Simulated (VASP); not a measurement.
## Gap, carriers and strain in BiSb

Aim: the gap of BiSb, the masses at its band edges and their response to strain. The cell is generated by rule, not measured, and may not be a known phase.

Method: LDA; plane waves and PAW (Sb, Bi_d), in the first sound run; inputs show where later runs differ, in VASP 6.6.1.

The structure was built from a prototype and need not be the compound's stable phase.

### 1. The structure

It takes space group Pm-3m (No. 221, cubic). The conventional cell has a = 3.819 Å, b = 3.819 Å, c = 3.819 Å, α = 90.00°, β = 90.00°, γ = 90.00°. Nearest to Sb lie 8 Bi at 3.31 Å. Bi has 8 Sb at 3.31 Å nearest. Farther neighbours are not listed.

### 2. Relaxation of the atoms

The cell is kept as given; the atoms are relaxed first, so that no residual force shifts the band edges.

INCAR

```
SYSTEM = BiSb
PREC = Accurate
ENCUT = 400
EDIFF = 1E-06
NELM = 100
ISMEAR = 0
SIGMA = 0.02
LREAL = .FALSE.
ALGO = Normal
GGA = CA
NBANDS = 16
LORBIT = 11
LWAVE = .FALSE.
LCHARG = .FALSE.
KPAR = 4
IBRION = 2
NSW = 40
ISIF = 2
EDIFFG = -0.005
```

POSCAR

```
BiSb
1.0
    3.8191700000      0.0000000000      0.0000000000
    0.0000000000      3.8191700000      0.0000000000
    0.0000000000      0.0000000000      3.8191700000
Sb Bi
1 1
Direct
    0.0000000000      0.0000000000      0.0000000000
    0.5000000000      0.5000000000      0.5000000000
```

KPOINTS

```
Automatic mesh
0
Gamma
8 8 8
0 0 0
```

PAW data sets: Sb and Bi_d (LDA family, release 64).

The run is started by

```sh
> mpirun -np 4 vasp_std
```

What it wrote:

```text
[banner, memory and clock lines left out]
running    4 mpi-ranks, on    1 nodes
 distrk:  each k-point on    1 cores,    4 groups
 distr:  one band on    1 cores,    1 groups

 POSCAR found type information on POSCAR SbBi
 POSCAR found :  2 types and       2 ions
 LDA part: xc-table for (Slater(with rela. corr.)+CA(PZ))
 , standard interpolation
 POSCAR, INCAR and KPOINTS ok, starting setup
 FFT: planning ... GRIDC
 FFT: planning ... GRID_SOFT
 FFT: planning ... GRID
 WAVECAR not read
 entering main loop
       N       E                     dE             d eps       ncg     rms          rms(c)
DAV:   1     0.134539222970E+03    0.13454E+03   -0.86271E+03  1120   0.106E+03
DAV:   2    -0.109974542105E+01   -0.13564E+03   -0.13359E+03  1304   0.305E+02
DAV:   3    -0.892820963043E+01   -0.78285E+01   -0.78014E+01  1328   0.792E+01
DAV:   4    -0.911247653634E+01   -0.18427E+00   -0.18424E+00  1560   0.140E+01
DAV:   5    -0.911930491186E+01   -0.68284E-02   -0.68283E-02  1512   0.215E+00    0.195E+00
DAV:   6    -0.908463136141E+01    0.34674E-01   -0.92698E-02  1512   0.241E+00    0.107E+00
DAV:   7    -0.908162644547E+01    0.30049E-02   -0.15060E-02  1456   0.810E-01    0.476E-01
DAV:   8    -0.908141985145E+01    0.20659E-03   -0.68612E-03  1320   0.543E-01    0.108E-01
DAV:   9    -0.908063311848E+01    0.78673E-03   -0.32346E-03  1400   0.383E-01    0.220E-02
DAV:  10    -0.908064157696E+01   -0.84585E-05   -0.16691E-04  1560   0.127E-01    0.129E-02
DAV:  11    -0.908063971228E+01    0.18647E-05   -0.49693E-05  1336   0.323E-02    0.906E-03
DAV:  12    -0.908063733732E+01    0.23750E-05   -0.57687E-06  1304   0.121E-02    0.244E-03
DAV:  13    -0.908063721593E+01    0.12140E-06   -0.17557E-06  1064   0.771E-03
   1 F= -.90806372E+01 E0= -.90802394E+01  d E =-.908064E+01
 curvature:   0.00 expect dE= 0.000E+00 dE for cont linesearch  0.000E+00
 trial: gam= 0.00000 g(F)=  0.000E+00 g(S)=  0.000E+00 ort = 0.000E+00 (trialstep = 0.100E+01)
 search vector abs. value=  0.100E-09
 reached required accuracy - stopping structural energy minimisation
```

The job ended after 3 s (4 MPI ranks of Intel Xeon 6975P-C (Granite Rapids), shared host; peak memory 0.56 GiB).

The logs omit lines about the potential files and the build; timing stands in the text.

From OUTCAR (step 2):

```text
ion  position               nearest neighbor table
   1  0.000  0.000  0.000-   2 3.31   2 3.31   2 3.31   2 3.31   2 3.31   2 3.31   2 3.31   2 3.31

  LATTYP: Found a simple cubic cell.
 ALAT       =     3.8191700000

 Subroutine GETGRP returns: Found 48 space group operations
 (whereof 48 operations were pure point group operations)

The static configuration has the point symmetry O_h .

 Found     35 irreducible k-points:

   k-points           NKPTS =     35   k-points in BZ     NKDIM =     35   number of bands    NBANDS=     16

   dimension x,y,z NGX =    28 NGY =   28 NGZ =   28
   dimension x,y,z NGXF=    56 NGYF=   56 NGZF=   56

   ENCUT  =  400.0 eV  29.40 Ry    5.42 a.u.   6.23  6.23  6.23*2*pi/ulx,y,z

   NELECT =      20.0000    total number of electrons

 k-points in reciprocal lattice and weights: Automatic mesh
   0.00000000  0.00000000  0.00000000       0.002
   0.12500000  0.00000000  0.00000000       0.012
   0.25000000  0.00000000  0.00000000       0.012
   0.37500000  0.00000000  0.00000000       0.012
   0.50000000  0.00000000  0.00000000       0.006
   0.12500000  0.12500000  0.00000000       0.023
   0.25000000  0.12500000  0.00000000       0.047
   0.37500000  0.12500000  0.00000000       0.047
   0.50000000  0.12500000  0.00000000       0.023
[...]
0.50000000  0.50000000  0.37500000       0.012
   0.50000000  0.50000000  0.50000000       0.002

 average (electrostatic) potential at core
       1 -85.1799       2-102.6981

 E-fermi :   8.3694

 k-point     1 :       0.0000    0.0000    0.0000
  band No.  band energies     occupation
    ...
      6      -5.0822      2.00000
      7       1.6899      2.00000
      8       6.5177      2.00000
      9       6.5177      2.00000
     10       6.5177      2.00000
     11      11.7982      0.00000
     12      11.7982      0.00000
     13      14.0368      0.00000
     14      14.0368      0.00000
     15      14.0368      0.00000
    ...

 k-point     2 :       0.1250    0.0000    0.0000
  band No.  band energies     occupation
    ...
      6      -4.9282      2.00000
      7       1.2870      2.00000
      8       6.3857      2.00000
      9       6.7018      2.00000
     10       6.7018      2.00000
     11      11.9245      0.00000
     12      12.7356      0.00000
     13      13.0926      0.00000
     14      13.5023      0.00000
     15      13.5023      0.00000
    ...

 k-point     3 :       0.2500    0.0000    0.0000
  band No.  band energies     occupation
    ...
      6      -4.4755      2.00000
      7       0.2456      2.00000
      8       6.4601      2.00000
      9       7.2464      2.00000
     10       7.2464      2.00000
     11      11.2516      0.00000
     12      12.2160      0.00000
     13      12.2160      0.00000
     14      12.3020      0.00000
     15      15.0514      0.00000
    ...

  Total       -0.2693459     -0.2693459     -0.2693459      0.0000000     -0.0000000      0.0000000
  in kB       -7.7466514     -7.7466514     -7.7466514      0.0000000     -0.0000000      0.0000000
  external PRESSURE =      -7.7466514 kB  Pullay stress =       0.0000000 kB

  energy-cutoff  :      400.00
  volume of cell :       55.71
      direct lattice vectors                 reciprocal lattice vectors
     3.819170000  0.000000000  0.000000000     0.261836996  0.000000000  0.000000000
     0.000000000  3.819170000  0.000000000     0.000000000  0.261836996  0.000000000
     0.000000000  0.000000000  3.819170000     0.000000000  0.000000000  0.261836996

 POSITION                                       TOTAL-FORCE (eV/Angst)
 -----------------------------------------------------------------------------------
      0.00000      0.00000      0.00000         0.000000      0.000000      0.000000
      1.90959      1.90959      1.90959         0.000000      0.000000      0.000000
 -----------------------------------------------------------------------------------
    total drift:                                0.000000      0.000000      0.000000

  FREE ENERGIE OF THE ION-ELECTRON SYSTEM (eV)
  ---------------------------------------------------
  free  energy   TOTEN  =        -9.0806372159 eV

  energy  without entropy=       -9.0798415487  energy(sigma->0) =       -9.08023938

 reached required accuracy - stopping structural energy minimisation

 total charge
# of ion       s       p       d       tot
------------------------------------------
    1        1.245   1.116   0.035   2.396
    2        1.567   1.248   9.934  12.748
--------------------------------------------------
tot          2.811   2.364   9.969  15.145

[... 3 further parts left out ...]
```

The k-mesh is coarse for a metal. The run keeps the 48 symmetry operations of its start, so it cannot find a distortion of lower symmetry.

The forces vanish from the start, and no atom moves.

Numbers from this step:

```yaml
scf_cycles: 13
electrons: 20
bands: 16
irreducible_k_points: 35
symmetry_operations: 48
free_energy_toten: -9.081 eV
energy_at_zero_smearing: -9.080 eV
fermi_energy: 8.369 eV
pressure: -0.7747 GPa
metallic: yes
```

### 3. Bands on a dense mesh

A dense even mesh and a path are solved together, since either alone can miss a band edge.

Edit INCAR of step 2 so:

```diff
@@ -10,3 +10,3 @@
 GGA = CA
-NBANDS = 16
+NBANDS = 22
 LORBIT = 11
@@ -15,5 +15,2 @@
 KPAR = 4
-IBRION = 2
-NSW = 40
 ISIF = 2
-EDIFFG = -0.005
```

POSCAR is that of step 2.

KPOINTS

```
Automatic mesh
0
Gamma
10 10 10
0 0 0
```

KPOINTS_OPT

```
Line mode
24
Line-mode
Reciprocal
  0.00000000   0.00000000   0.00000000 GAMMA
  0.00000000   0.50000000   0.00000000 X

  0.00000000   0.50000000   0.00000000 X
  0.50000000   0.50000000   0.00000000 M

  0.50000000   0.50000000   0.00000000 M
  0.00000000   0.00000000   0.00000000 GAMMA

  0.00000000   0.00000000   0.00000000 GAMMA
  0.50000000   0.50000000   0.50000000 R

  0.50000000   0.50000000   0.50000000 R
  0.00000000   0.50000000   0.00000000 X

  0.50000000   0.50000000   0.00000000 M
  0.50000000   0.50000000   0.50000000 R
```

The run is started by

```sh
> mpirun -np 4 vasp_std
```

What it wrote:

```text
[... set-up lines as in an earlier step ...]
 entering main loop
       N       E                     dE             d eps       ncg     rms          rms(c)
DAV:   1     0.153481912289E+03    0.15348E+03   -0.79655E+03  2480   0.776E+02
DAV:   2     0.320517586465E+01   -0.15028E+03   -0.14498E+03  2524   0.260E+02
DAV:   3    -0.879465032285E+01   -0.12000E+02   -0.11885E+02  3146   0.737E+01
DAV:   4    -0.910260311956E+01   -0.30795E+00   -0.30778E+00  2966   0.126E+01
DAV:   5    -0.911532938598E+01   -0.12726E-01   -0.12726E-01  3346   0.249E+00    0.194E+00
DAV:   6    -0.908739699544E+01    0.27932E-01   -0.68944E-02  3538   0.164E+00    0.110E+00
DAV:   7    -0.908438029716E+01    0.30167E-02   -0.11117E-02  3326   0.547E-01    0.439E-01
DAV:   8    -0.908369841175E+01    0.68189E-03   -0.90132E-04  2904   0.172E-01    0.289E-02
DAV:   9    -0.908369275017E+01    0.56616E-05   -0.73279E-05  3046   0.455E-02    0.209E-02
DAV:  10    -0.908369322486E+01   -0.47469E-06   -0.62047E-06  3506   0.203E-02
   1 F= -.90836932E+01 E0= -.90834577E+01  d E =-.471143E-03
 Start KPOINTS_OPT (optional k-point list driver)
k-point batch [1-56\144]
       N       E                     dE             ncg
DAV:   1     0.291157876819E+04   -0.19398E+05     2488
DAV:   2    -0.557773823989E+04   -0.84893E+04     2546
DAV:   3    -0.625816054335E+04   -0.68042E+03     3002
DAV:   4    -0.627652308770E+04   -0.18363E+02     3076
DAV:   5    -0.627726354202E+04   -0.74045E+00     3250
DAV:   6    -0.627730117701E+04   -0.37635E-01     3400
DAV:   7    -0.627730146246E+04   -0.28545E-03     3442
DAV:   8    -0.627730146561E+04   -0.31530E-05     2526
DAV:   9    -0.627730146612E+04   -0.50810E-06     2050
[...]
k-point batch [113-144\144]
       N       E                     dE             ncg
DAV:   1     0.170648566307E+05   -0.18275E+05     1408
DAV:   2     0.123218874450E+05   -0.47430E+04     1452
DAV:   3     0.119493189501E+05   -0.37257E+03     1838
DAV:   4     0.119393645995E+05   -0.99544E+01     1902
DAV:   5     0.119390095946E+05   -0.35500E+00     1928
DAV:   6     0.119389906971E+05   -0.18898E-01     2090
DAV:   7     0.119389905609E+05   -0.13611E-03     1914
DAV:   8     0.119389905582E+05   -0.27570E-05     1708
DAV:   9     0.119389905580E+05   -0.16745E-06     1278
```

Wall time 11 s (4 MPI ranks); peak memory 0.75 GiB.

From OUTCAR (step 3):

```text
The static configuration has the point symmetry O_h .

 Found     56 irreducible k-points:

   k-points           NKPTS =     56   k-points in BZ     NKDIM =     56   number of bands    NBANDS=     22

   NELECT =      20.0000    total number of electrons

 E-fermi :   8.5308

 k-point     1 :       0.0000    0.0000    0.0000
  band No.  band energies     occupation
    ...
      6      -5.0747      2.00000
      7       1.6927      2.00000
      8       6.5197      2.00000
      9       6.5197      2.00000
     10       6.5197      2.00000
     11      11.7980      0.00000
     12      11.7980      0.00000
     13      14.0412      0.00000
     14      14.0412      0.00000
     15      14.0412      0.00000
    ...

 k-point     2 :       0.1000    0.0000    0.0000
  band No.  band energies     occupation
    ...
      6      -4.9758      2.00000
      7       1.4317      2.00000
      8       6.4187      2.00000
      9       6.6376      2.00000
     10       6.6376      2.00000
     11      11.8788      0.00000
     12      12.4309      0.00000
     13      13.3832      0.00000
     14      13.6918      0.00000
     15      13.6918      0.00000
    ...

  Total       -0.1480475     -0.1480475     -0.1480475     -0.0000000     -0.0000000      0.0000000
  in kB       -4.2579896     -4.2579896     -4.2579896     -0.0000000     -0.0000000      0.0000000
  external PRESSURE =      -4.2579896 kB  Pullay stress =       0.0000000 kB

  FREE ENERGIE OF THE ION-ELECTRON SYSTEM (eV)
  ---------------------------------------------------
  free  energy   TOTEN  =        -9.0836932249 eV

  energy  without entropy=       -9.0832220815  energy(sigma->0) =       -9.08345765

 total charge
# of ion       s       p       d       tot
------------------------------------------
    1        1.247   1.114   0.035   2.396
    2        1.567   1.256   9.932  12.755
--------------------------------------------------
tot          2.814   2.370   9.967  15.151

[... 7 parts as in an earlier step ...]

[... 6 further parts left out ...]
```

This step gave:

- SCF cycles: 10
- bands: 22
- irreducible k-points: 56
- free energy (TOTEN): -9.084 eV
- energy at zero smearing: -9.083 eV
- Fermi energy: 8.531 eV
- pressure: -0.4258 GPa

The electronic bands at the labelled points (eV, zero at the Fermi level; # counts the bands kept):

| point | #1 | #2 | #3 | #4 | #5 | #6 | #7 | #8 |
| --- | --- | --- | --- | --- | --- | --- | --- | --- |
| Γ | -6.84 | -2.01 | -2.01 | -2.01 | 3.27 | 3.27 | 5.51 | 5.51 |
| 0.52 of the way | -8.39 | -2.04 | -1.22 | -1.22 | 2.57 | 3.56 | 3.56 | 3.82 |
| X | -10.29 | -0.76 | -0.13 | 0.69 | 0.69 | 0.87 | 0.87 | 4.96 |
| 0.48 of the way | -9.77 | -3.55 | -3.29 | 0.98 | 1.29 | 2.46 | 2.50 | 7.16 |
| M | -8.81 | -5.56 | -5.56 | 1.40 | 1.93 | 3.65 | 3.65 | 6.26 |
| 0.48 of the way | -8.61 | -4.36 | -0.89 | -0.51 | 0.72 | 3.02 | 4.46 | 6.30 |
| Γ | -6.84 | -2.01 | -2.01 | -2.01 | 3.27 | 3.27 | 5.51 | 5.51 |
| 0.48 of the way | -8.51 | -3.48 | -3.48 | -1.11 | 2.00 | 2.00 | 3.07 | 7.77 |
| R | -7.98 | -2.72 | -2.72 | -2.72 | -2.61 | -2.61 | -2.61 | 14.50 |
| 0.48 of the way | -9.13 | -3.81 | -3.62 | -1.55 | -1.52 | 2.40 | 2.59 | 8.57 |
| X | -10.29 | -0.76 | -0.13 | 0.69 | 0.69 | 0.87 | 0.87 | 4.96 |
| jump to M | -8.81 | -5.56 | -5.56 | 1.40 | 1.93 | 3.65 | 3.65 | 6.26 |
| 0.52 of the way | -8.42 | -4.75 | -4.75 | -1.10 | -1.08 | 0.48 | 0.48 | 10.31 |
| R | -7.98 | -2.72 | -2.72 | -2.72 | -2.61 | -2.61 | -2.61 | 14.50 |

Of the projections kept (Sb, Bi), the largest for each band there; the rest of the weight can lie on other orbitals:

| point | #1 | #2 | #3 | #4 | #5 | #6 | #7 | #8 |
| --- | --- | --- | --- | --- | --- | --- | --- | --- |
| Γ | Sb 0.55 | Bi 0.53 | Bi 0.53 | Bi 0.53 | Sb 0.51 | Sb 0.51 | Bi 0.56 | Bi 0.56 |
| X | Sb 0.89 | Sb 0.62 | Bi 0.62 | Sb 0.93 | Sb 0.93 | Bi 0.95 | Bi 0.95 | Sb 1.00 |
| M | Sb 0.98 | Bi 0.57 | Bi 0.57 | Sb 1.00 | Bi 1.00 | Bi 0.54 | Bi 0.54 | Bi 0.68 |
| Γ | Sb 0.55 | Bi 0.53 | Bi 0.53 | Bi 0.53 | Sb 0.51 | Sb 0.51 | Bi 0.56 | Bi 0.56 |
| R | Sb 1.00 | Bi 0.95 | Bi 0.95 | Bi 0.95 | Sb 0.89 | Sb 0.89 | Sb 0.89 | Sb 0.81 |
| X | Sb 0.89 | Sb 0.62 | Bi 0.62 | Sb 0.93 | Sb 0.93 | Bi 0.95 | Bi 0.95 | Sb 1.00 |

The electronic bands as a text plot (rows in eV, shown from -8.0 to 4.7 only):

```
    4.5 |  *  **            *****    *
    3.9 | ****          ****  ***   *
    3.4 |***          ***    *  ****  *  *           **   *
    2.9 |   **      **   *  *  *       **           *
    2.4 |     *    *      **         *    *            *   *
    1.8 |    *    *  ***** *  *        **          *
    1.3 |     ** * *******            *  * *            * * *
    0.8 |       ****      * *         *     *           ** *
    0.2 |      *           * *       * *  *       *    *   * *
   -0.3 |     * *           ***                  *    *  *  * *
   -0.8 |    *  **           * *    *      * *       *  **   *
   -1.4 |   * ** *          * ***       *   *   *   *   *    * *
   -1.9 |*****    *             ****         **    *   *      *
   -2.4 |  *               *    *   *    *    *****   *        **
   -3.0 |          *           *     **   *   **     **         *
   -3.5 |          *      *   *        *******  *   **
   -4.0 |           *        *                   ***           *
   -4.5 |            *   *  *                                **
   -5.1 |             * * **                                *
   -5.6 |              ***                                **
   -6.1 |
   -6.7 |*                       **
   -7.2 | *                     *  **
   -7.7 |  *                  **     *         *
         Γ      X      M          Γ            R        X|M     R
```

Of the bands kept, 5 cross the Fermi level on this path.

[end of part 1 of 3]

[Lines on the potential files, build, host, timing and source positions are cut from VASP's logs without a mark.]

[Logs are printed without paths, hosts, clocks, repeated set-up lines and the standing remarks that a program may print on its own settings, such as how far it seeks lower states.]

[Hosts, paths, dates, database ids (printed as entryN), source tags and the programs' standing remarks are cut or masked in the printed files.]

[In band tables of VASP the shares of atoms and orbitals are scaled to a sum of 1 inside the atoms' spheres.]
